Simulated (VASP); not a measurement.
Be$_{2}$C (antifluorite) relaxed at rising pressure, in one space group throughout; other phases were not tried. The pressures are those reached. Computed with LDA (Ceperley-Alder, Perdew-Zunger), VASP's LDA PAW potentials (set 64) (plane waves; VASP).

```json
[
 {"P (GPa)": "-0.15", "V (Å³/atom)": "6.498", "k-mesh": "9×9×9"},
 {"P (GPa)": "4.98", "V (Å³/atom)": "6.351", "k-mesh": "9×9×9"},
 {"P (GPa)": "9.99", "V (Å³/atom)": "6.221", "k-mesh": "9×9×9"},
 {"P (GPa)": "20.00", "V (Å³/atom)": "5.992", "k-mesh": "9×9×9"},
 {"P (GPa)": "29.99", "V (Å³/atom)": "5.795", "k-mesh": "9×9×9"}
]
```

Task: Fit an equation of state and predict the volume at 44.95 GPa.

Result: Least squares on the third-order Birch-Murnaghan form, P = (3B0/2)(y⁷ − y⁵)[1 + (3/4)(B′ − 4)(y² − 1)] with y = (V0/V)^(1/3), gives V0 = 6.493 Å³/atom, B0 = 216 GPa and B′ = 3.5, and so 5.544 Å³/atom. The run gave 5.545 Å³/atom, +0.0 % from the fit.

Pressures at which the relaxation failed are left out.

The compound is Be2C in the antifluorite structure.
